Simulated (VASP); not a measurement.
**VASP 6.6.1 run: CaO**

INCAR

```
ENCUT = 520
PREC = Accurate
NSW = 0
NELM = 70
ALGO = Damped
NBANDS = 15
GGA = CA
IBRION = -1
LASPH = .TRUE.
SIGMA = 0.01
LREAL = .FALSE.
ISIF = 2
LCHARG = .FALSE.
LWAVE = .FALSE.
TIME = 4
EDIFF = 1E-7
ISMEAR = 0
```

KPOINTS

```
KPOINTS created by Atomic Simulation Environment
0
Gamma
10 10 10
0 0 0
```

POSCAR

```
Ca O
 1.0000000000000000
    -0.0000000000000000    2.3975501229068663    2.3975501229068663
     2.3975501229068663   -0.0000000000000000    2.3975501229068663
     2.3975501229068663    2.3975501229068663   -0.0000000000000000
 Ca  O
   1   1
Cartesian
  0.0000000000000000  0.0000000000000000  0.0000000000000000
  2.3975501229068663  2.3975501229068663  2.3975501229068663
```

The recommended LDA PAW datasets give the neutral cell 16 valence electrons.

Command

```
mpirun -np 1 vasp_std
```

Q: How does this run end, and what does it give?

A: It didn't converge.

OSZICAR

```
N       E                     dE             d eps       ncg     rms           ort
DAV:   1     0.168178071380E+03    0.16818E+03   -0.90841E+03   705   0.116E+03
DAV:   2     0.674995797174E+01   -0.16143E+03   -0.14796E+03   705   0.325E+02
DAV:   3    -0.143504006381E+02   -0.21100E+02   -0.20167E+02   705   0.115E+02
DAV:   4    -0.157451769017E+02   -0.13948E+01   -0.13616E+01   705   0.329E+01
DAV:   5    -0.158903575695E+02   -0.14518E+00   -0.14332E+00   705   0.857E+00
SDA:   6    -0.104909234975E+02    0.53994E+01   -0.71975E+02   705   0.180E+02   0.000E+00
DMP:   7     0.225955700476E+03    0.23645E+03   -0.23454E+04   705   0.576E+03  -0.613E+02
DMP:   8     0.570157725260E+03    0.34420E+03   -0.32181E+04   705   0.789E+03  -0.909E+02
DMP:   9     0.605639791309E+03    0.35482E+02   -0.37792E+04   705   0.924E+03  -0.124E+03
DMP:  10     0.628997559176E+03    0.23358E+02   -0.45842E+04   705   0.113E+04  -0.970E+02
...
DMP:  62     0.309474096160E+03    0.84955E+02   -0.76181E+03   705   0.172E+03  -0.105E+03
DMP:  63     0.233472371041E+03   -0.76002E+02   -0.32448E+03   705   0.752E+02  -0.346E+02
DMP:  64     0.295541532079E+03    0.62069E+02   -0.57798E+03   705   0.131E+03  -0.785E+02
DMP:  65     0.235278282771E+03   -0.60263E+02   -0.36084E+03   705   0.837E+02  -0.379E+02
DMP:  66     0.304810779232E+03    0.69532E+02   -0.65312E+03   705   0.149E+03  -0.837E+02
DMP:  67     0.231529047238E+03   -0.73282E+02   -0.27891E+03   705   0.650E+02  -0.276E+02
DMP:  68     0.313510257633E+03    0.81981E+02   -0.11143E+04   705   0.250E+03  -0.168E+03
DMP:  69     0.229628577513E+03   -0.83882E+02   -0.84450E+02   705   0.220E+02   0.521E+01
DMP:  70     0.312675866446E+03    0.83047E+02   -0.10584E+03   705   0.307E+02   0.248E+02
   1 F= 0.31267587E+03 E0= 0.31267592E+03  d E =-.116497E-03
```

Standard output (part)

```
POSCAR found type information on POSCAR CaO
 POSCAR found :  2 types and       2 ions
 LDA part: xc-table for (Slater(with rela. corr.)+CA(PZ))
 , standard interpolation
 POSCAR, INCAR and KPOINTS ok, starting setup
 WAVECAR not read
 entering main loop
 final diagonalization occupied
|     The electronic self-consistency was not achieved in the given           |
|     number of steps (NELM). The forces and other quantities evaluated       |
|     might not be reliable so examine the results carefully. If you find     |
|     spurious results, we suggest increasing NELM, if you were close to      |
|     convergence or switching to a different ALGO or adjusting the           |
|     density mixing parameters otherwise.                                    |
```

The fault: damping step far too long.

Cost: the VASP run behind this (2 atoms in its input) lasted 29 s of wall time on one MPI rank of Intel Xeon 6975P-C. The host was shared, so the time is rough.
